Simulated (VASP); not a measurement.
Data:

```
CELL_PARAMETERS angstrom
     -2.65448     2.65448     5.25705
      2.65448    -2.65448     5.25705
      2.65448     2.65448    -5.25705
ATOMIC_POSITIONS crystal
  Ga 0.50000 0.50000 0.00000
  Ga 0.25000 0.75000 0.50000
  Cu 0.00000 0.00000 0.00000
  Cu 0.75000 0.25000 0.50000
  Se 0.87500 0.88367 0.50867
  Se 0.11633 0.62500 0.99133
  Se 0.37500 0.36633 0.49133
  Se 0.63367 0.12500 0.00867
```

The numbers are results of PBE GGA, VASP's PBE PAW potentials (set 64) (plane waves; VASP), not measurements. Settings: 500 eV cut-off, 6×6×6 Γ-centred mesh, Gaussian smearing of 0.050 eV, potentials Ga_d Cu Se.

Energy and stress use the plane-wave basis of the starting cell. That cell is already compressed: its pressure is about 20 GPa.

Problem. The ions, cell shape and volume at an external pressure of 30.0 GPa are relaxed. Which structure does the run end with?

Solution. 
```
CELL_PARAMETERS angstrom
     -2.60154     2.60154     5.14906
      2.60154    -2.60154     5.14906
      2.60154     2.60154    -5.14906
ATOMIC_POSITIONS crystal
  Ga 0.50000 0.50000 0.00000
  Ga 0.25000 0.75000 0.50000
  Cu 0.00000 0.00000 0.00000
  Cu 0.75000 0.25000 0.50000
  Se 0.87500 0.88414 0.50914
  Se 0.11586 0.62500 0.99086
  Se 0.37500 0.36586 0.49086
  Se 0.63414 0.12500 0.00914
```
Space group I-42d (122), at a tolerance of 0.03 Å.

Problem. How do energy and volume change from the first to the last step?

Solution. The energy (σ→0) changes by +169.2 meV/atom and the volume by -5.9 %, in 8 ionic steps.

The compound is CuGaSe2 in the chalcopyrite structure. This run relaxes it under an external pressure of 30 GPa. Symmetry was kept, so distortions that lower it aren't found. Nor is the change to a denser, rocksalt-like structure that chalcopyrites undergo under high pressure, so the structure here is a metastable one.
